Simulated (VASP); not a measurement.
These are PBEsol GGA, VASP's PBE PAW potentials (set 64) (plane waves; VASP 6.6.1) values and carry that method's errors.

Input for VASP

**INCAR**
```
SYSTEM = ZnS
PREC = Accurate; ENCUT = 500; LREAL = F
LASPH = T
EDIFF = 1E-6; NELM = 100; ALGO = Normal
LMAXMIX = 4
ISMEAR = 0; SIGMA = 0.05
GGA = PS
IBRION = 2; NSW = 30; ISIF = 3
EDIFFG = -0.01
LWAVE = F; LCHARG = F
LATTICE_CONSTRAINTS = .FALSE. .FALSE. .TRUE.
```

POSCAR:
```
ZnS
1.0
  5.2427213706   0.0000000000   0.0000000000
  0.0000000000   3.7128420961   0.0000000000
  0.0000000000   0.0000000000   3.8492322139
Zn S
2 2
direct
  0.0000000000   0.0000000000   0.0000000000
  0.5000000000   0.5000000000   0.5000000000
  0.2500000000   0.0000000000   0.5000000000
  0.7500000000   0.5000000000   0.0000000000
```

**KPOINTS**
```
Automatic mesh
0
Gamma
4 6 6
0 0 0
```

POTCAR, in this order: Zn S (PBE.64 set). Program: vasp_std.

Output of the run:

OUTCAR:
```
 ion  position               nearest neighbor table
   1  0.000  0.000  0.000-   4 2.27   4 2.27   3 2.33   3 2.33
   2  0.500  0.500  0.500-   3 2.27   3 2.27   4 2.33   4 2.33
   3  0.250  0.000  0.500-   2 2.27   2 2.27   1 2.33   1 2.33
   4  0.750  0.500  0.000-   1 2.27   1 2.27   2 2.33   2 2.33
  LATTYP: Found a simple orthorhombic cell.
 ALAT       =     3.7128420961
 B/A-ratio  =     1.0367346939
 C/A-ratio  =     1.4120507242
 Subroutine PRICEL returns following result:
  LATTYP: Found a body centered orthorhombic cell.
 ALAT       =     3.7128420961
 B/A-ratio  =     1.0367346939
 C/A-ratio  =     1.4120507242
 Subroutine GETGRP returns: Found  4 space group operations
The static configuration has the point symmetry C_2v.
The dynamic configuration has the point symmetry C_2v.
 Subroutine INISYM returns: Found  4 space group operations
 Subroutine IBZKPT returns following result:
 Found     48 irreducible k-points:

 Following reciprocal coordinates:
            Coordinates               Weight
  0.000000  0.000000  0.000000      1.000000
  0.250000  0.000000  0.000000      2.000000
  0.500000  0.000000  0.000000      1.000000
  0.000000  0.166667  0.000000      2.000000
  0.250000  0.166667  0.000000      4.000000
  0.500000  0.166667  0.000000      2.000000
  0.000000  0.333333  0.000000      2.000000
  0.250000  0.333333  0.000000      4.000000
  0.500000  0.333333  0.000000      2.000000
  0.000000  0.500000  0.000000      1.000000
  0.250000  0.500000  0.000000      2.000000
  0.500000  0.500000  0.000000      1.000000
  0.000000  0.000000  0.166667      2.000000
  0.250000  0.000000  0.166667      4.000000
  0.500000  0.000000  0.166667      2.000000
  0.000000  0.166667  0.166667      4.000000
  0.250000  0.166667  0.166667      8.000000
  0.500000  0.166667  0.166667      4.000000
  0.000000  0.333333  0.166667      4.000000
  0.250000  0.333333  0.166667      8.000000
  0.500000  0.333333  0.166667      4.000000
  0.000000  0.500000  0.166667      2.000000
  0.250000  0.500000  0.166667      4.000000
  0.500000  0.500000  0.166667      2.000000
  0.000000  0.000000  0.333333      2.000000
  0.250000  0.000000  0.333333      4.000000
  0.500000  0.000000  0.333333      2.000000
  0.000000  0.166667  0.333333      4.000000
  0.250000  0.166667  0.333333      8.000000
  0.500000  0.166667  0.333333      4.000000
  0.000000  0.333333  0.333333      4.000000
  0.250000  0.333333  0.333333      8.000000
  0.500000  0.333333  0.333333      4.000000
  0.000000  0.500000  0.333333      2.000000
  0.250000  0.500000  0.333333      4.000000
  0.500000  0.500000  0.333333      2.000000
  0.000000  0.000000  0.500000      1.000000
  0.250000  0.000000  0.500000      2.000000
  0.500000  0.000000  0.500000      1.000000
  0.000000  0.166667  0.500000      2.000000
   k-points           NKPTS =     48   k-points in BZ     NKDIM =     48   number of bands    NBANDS=     22
   number of dos      NEDOS =    301   number of ions     NIONS =      4
   total plane-waves  NPLWV =  31360
   dimension x,y,z NGX =    40 NGY =   28 NGZ =   28
   dimension x,y,z NGXF=    80 NGYF=   56 NGZF=   56
   ions per type =               2   2
   PREC   = accura    normal or accurate (medium, high low for compatibility)
   ISTART =      0    job   : 0-new  1-cont  2-samecut
   ICHARG =      2    charge: 1-file 2-atom 10-const
   ISPIN  =      1    spin polarized calculation?
   LNONCOLLINEAR =      F non collinear calculations
   LSORBIT =      F    spin-orbit coupling
...
```

File OSZICAR:
```
       N       E                     dE             d eps       ncg     rms          rms(c)
DAV:   1     0.231096842045E+03    0.23110E+03   -0.17443E+04  2112   0.194E+03
DAV:   2     0.592959306756E+01   -0.22517E+03   -0.21963E+03  2202   0.374E+02
DAV:   3    -0.154640894281E+02   -0.21394E+02   -0.21270E+02  2508   0.118E+02
DAV:   4    -0.159553700571E+02   -0.49128E+00   -0.49077E+00  2484   0.184E+01
DAV:   5    -0.159643242115E+02   -0.89542E-02   -0.89529E-02  2516   0.248E+00    0.109E+01
DAV:   6    -0.151232629693E+02    0.84106E+00   -0.22534E+00  2834   0.483E+01    0.819E+00
DAV:   7    -0.151536833800E+02   -0.30420E-01   -0.19580E+00  2160   0.849E+00    0.354E+00
DAV:   8    -0.151337054441E+02    0.19978E-01   -0.80676E-02  2890   0.387E+00    0.121E+00
DAV:   9    -0.151327893048E+02    0.91614E-03   -0.23260E-02  2850   0.235E+00    0.265E-01
DAV:  10    -0.151328870807E+02   -0.97776E-04   -0.10023E-03  2548   0.401E-01    0.179E-01
DAV:  11    -0.151329902755E+02   -0.10319E-03   -0.19640E-04  2376   0.175E-01    0.858E-02
DAV:  12    -0.151329879797E+02    0.22957E-05   -0.39803E-05  2584   0.104E-01    0.140E-02
DAV:  13    -0.151329889094E+02   -0.92971E-06   -0.19116E-06  1842   0.132E-02
   1 F= -.15132989E+02 E0= -.15132989E+02  d E =-.151330E+02
       N       E                     dE             d eps       ncg     rms          rms(c)
DAV:   1    -0.151433896673E+02   -0.10402E-01   -0.21186E+00  2280   0.115E+01    0.937E-01
DAV:   2    -0.151426676350E+02    0.72203E-03   -0.88137E-02  2864   0.424E+00    0.332E-01
DAV:   3    -0.151415615372E+02    0.11061E-02   -0.42960E-03  2358   0.610E-01    0.207E-01
DAV:   4    -0.151410214791E+02    0.54006E-03   -0.12648E-03  2286   0.323E-01    0.545E-02
DAV:   5    -0.151410315637E+02   -0.10085E-04   -0.34092E-04  2316   0.179E-01    0.383E-02
DAV:   6    -0.151410300166E+02    0.15471E-05   -0.18090E-05  2478   0.385E-02    0.215E-02
DAV:   7    -0.151410279516E+02    0.20649E-05   -0.80724E-06  2688   0.439E-02    0.442E-03
DAV:   8    -0.151410281942E+02   -0.24259E-06   -0.31931E-06  1596   0.191E-02
   2 F= -.15141028E+02 E0= -.15141028E+02  d E =-.803928E-02
       N       E                     dE             d eps       ncg     rms          rms(c)
DAV:   1    -0.151412935581E+02   -0.26561E-03   -0.69394E-02  2310   0.211E+00    0.167E-01
DAV:   2    -0.151412667488E+02    0.26809E-04   -0.28871E-03  2850   0.779E-01    0.616E-02
DAV:   3    -0.151412305024E+02    0.36246E-04   -0.13708E-04  2352   0.109E-01    0.386E-02
DAV:   4    -0.151412126299E+02    0.17872E-04   -0.43959E-05  2280   0.604E-02    0.967E-03
DAV:   5    -0.151412131709E+02   -0.54100E-06   -0.12195E-05  2268   0.338E-02    0.703E-03
DAV:   6    -0.151412131297E+02    0.41229E-07   -0.48860E-07  1128   0.669E-03
   3 F= -.15141213E+02 E0= -.15141213E+02  d E =-.822422E-02
       N       E                     dE             d eps       ncg     rms          rms(c)
DAV:   1    -0.151515931031E+02   -0.10380E-01   -0.30024E-01  2424   0.716E+00    0.743E-01
DAV:   2    -0.151444194667E+02    0.71736E-02   -0.45341E-02  2498   0.437E+00    0.322E-01
DAV:   3    -0.151430987145E+02    0.13208E-02   -0.27972E-03  2368   0.475E-01    0.159E-01
DAV:   4    -0.151426831674E+02    0.41555E-03   -0.46096E-04  2372   0.220E-01    0.544E-02
DAV:   5    -0.151426647768E+02    0.18391E-04   -0.11002E-04  2560   0.159E-01    0.173E-02
DAV:   6    -0.151426672186E+02   -0.24418E-05   -0.39506E-05  2352   0.671E-02    0.764E-03
DAV:   7    -0.151426673545E+02   -0.13589E-06   -0.29272E-06  1496   0.306E-02
   4 F= -.15142667E+02 E0= -.15142667E+02  d E =-.145422E-02
       N       E                     dE             d eps       ncg     rms          rms(c)
DAV:   1    -0.151436742453E+02   -0.10070E-02   -0.28004E-02  2432   0.218E+00    0.227E-01
DAV:   2    -0.151430072785E+02    0.66697E-03   -0.42492E-03  2506   0.135E+00    0.981E-02
DAV:   3    -0.151428836689E+02    0.12361E-03   -0.26133E-04  2360   0.147E-01    0.485E-02
DAV:   4    -0.151428438733E+02    0.39796E-04   -0.43893E-05  2372   0.674E-02    0.168E-02
DAV:   5    -0.151428417552E+02    0.21182E-05   -0.10199E-05  2482   0.508E-02    0.553E-03
DAV:   6    -0.151428419122E+02   -0.15705E-06   -0.38743E-06  1730   0.215E-02
   5 F= -.15142842E+02 E0= -.15142842E+02  d E =-.162878E-02
       N       E                     dE             d eps       ncg     rms          rms(c)
DAV:   1    -0.151461174800E+02   -0.32757E-02   -0.11134E-01  2418   0.432E+00    0.451E-01
DAV:   2    -0.151434668680E+02    0.26506E-02   -0.16706E-02  2500   0.266E+00    0.196E-01
DAV:   3    -0.151429753998E+02    0.49147E-03   -0.10323E-03  2360   0.291E-01    0.965E-02
DAV:   4    -0.151428211834E+02    0.15422E-03   -0.17183E-04  2348   0.134E-01    0.335E-02
DAV:   5    -0.151428139240E+02    0.72594E-05   -0.40968E-05  2566   0.981E-02    0.106E-02
DAV:   6    -0.151428147717E+02   -0.84768E-06   -0.14885E-05  2172   0.417E-02    0.468E-03
DAV:   7    -0.151428148986E+02   -0.12690E-06   -0.10379E-06  1098   0.188E-02
   6 F= -.15142815E+02 E0= -.15142815E+02  d E =-.160177E-02
       N       E                     dE             d eps       ncg     rms          rms(c)
DAV:   1    -0.151439238087E+02   -0.11090E-02   -0.34694E-02  2426   0.239E+00    0.253E-01
DAV:   2    -0.151430887697E+02    0.83504E-03   -0.52454E-03  2500   0.152E+00    0.110E-01
DAV:   3    -0.151429383447E+02    0.15043E-03   -0.32686E-04  2348   0.169E-01    0.537E-02
DAV:   4    -0.151428931206E+02    0.45224E-04   -0.54786E-05  2366   0.749E-02    0.195E-02
DAV:   5    -0.151428914794E+02    0.16412E-05   -0.12649E-05  2578   0.579E-02    0.623E-03
DAV:   6    -0.151428919126E+02   -0.43320E-06   -0.51247E-06  1864   0.254E-02
   7 F= -.15142892E+02 E0= -.15142892E+02  d E =-.167878E-02
```

OUTCAR:
```
------------------------ aborting loop because EDIFF is reached ----------------------------------------
  FORCE on cell =-STRESS in cart. coord.  units (eV):
  Direction    XX          YY          ZZ          XY          YZ          ZX
  --------------------------------------------------------------------------------------
  Total        1.2000597      1.7152662     -0.0168420      0.0000000      0.0000000      0.0000000
  in kB       25.6085412     36.6027319     -0.3593986      0.0000000      0.0000000      0.0000000
  external PRESSURE =      20.6172915 kB  Pullay stress =       0.0000000 kB
  volume of cell :       75.08
      direct lattice vectors                 reciprocal lattice vectors
     5.242721371  0.000000000  0.000000000     0.190740634  0.000000000  0.000000000
     0.000000000  3.712842096  0.000000000     0.000000000  0.269335451  0.000000000
     0.000000000  0.000000000  3.857139507     0.000000000  0.000000000  0.259259484
  FREE ENERGIE OF THE ION-ELECTRON SYSTEM (eV)
  ---------------------------------------------------
  free  energy   TOTEN  =       -15.1428919126 eV

  energy  without entropy=      -15.1428919126  energy(sigma->0) =      -15.14289191

 reached required accuracy - stopping structural energy minimisation
```
(Selected blocks of OUTCAR.)

CONTCAR:
```
ZnS
   1.00000000000000
     5.2427213706000000    0.0000000000000000    0.0000000000000000
     0.0000000000000000    3.7128420961000002    0.0000000000000000
     0.0000000000000000    0.0000000000000000    3.8571395073347468
  Zn              S
     2     2
Direct
     0.0038231914247665    0.0000000000000000    0.0000000000000000
     0.5038231914247664    0.5000000000000000    0.5000000000000000
     0.2461768085752335    0.0000000000000000    0.5000000000000000
     0.7461768085752336    0.5000000000000000    0.0000000000000000
```

### OUTCAR
```
 val. band max:        2.5760363143   @ k =   0.0000   0.0000   0.0000

 cond. band min:       4.6610197094   @ k =   0.0000   0.0000   0.0000


 Fermi energy:         2.8370903747

 k-point     1 :       0.0000    0.0000    0.0000
  band No.  band energies     occupation
      1     -11.0210      2.00000
      2      -9.6033      2.00000
      3      -4.1763      2.00000
      4      -4.1115      2.00000
      5      -4.0847      2.00000
      6      -4.0794      2.00000
      7      -3.7206      2.00000
      8      -3.7034      2.00000
      9      -3.5388      2.00000
     10      -3.5322      2.00000
     11      -3.4461      2.00000
     12      -3.2784      2.00000
     13      -2.2314      2.00000
     14      -0.2254      2.00000
     15       0.2001      2.00000
     16       2.3644      2.00000
     17       2.5296      2.00000
     18       2.5760      2.00000
     19       4.6610      0.00000
     20       5.4154      0.00000
     21       6.4342      0.00000
     22       8.5175      0.00000

 k-point     2 :       0.2500    0.0000    0.0000
  band No.  band energies     occupation
      1     -10.8446      2.00000
      2      -9.8496      2.00000
      3      -4.1847      2.00000
      4      -4.1153      2.00000
      5      -4.0675      2.00000
      6      -4.0395      2.00000
      7      -3.7895      2.00000
      8      -3.7846      2.00000
      9      -3.5511      2.00000
     10      -3.5252      2.00000
     11      -3.4924      2.00000
     12      -3.4596      2.00000
     13      -1.4859      2.00000
     14       0.0938      2.00000
     15       0.4970      2.00000
     16       1.4200      2.00000
     17       1.8727      2.00000
     18       2.1400      2.00000
     19       5.7519      0.00000
     20       5.8965      0.00000
     21       6.7557      0.00000
     22       8.0233      0.00000

 k-point     3 :       0.5000    0.0000    0.0000
  band No.  band energies     occupation
      1     -10.3812      2.00000
...
```

The compound is ZnS in the zinc blende structure. This cell is a film held at an in-plane strain of -2 % and -2 %. Symmetry was kept, so distortions that lower it aren't found.
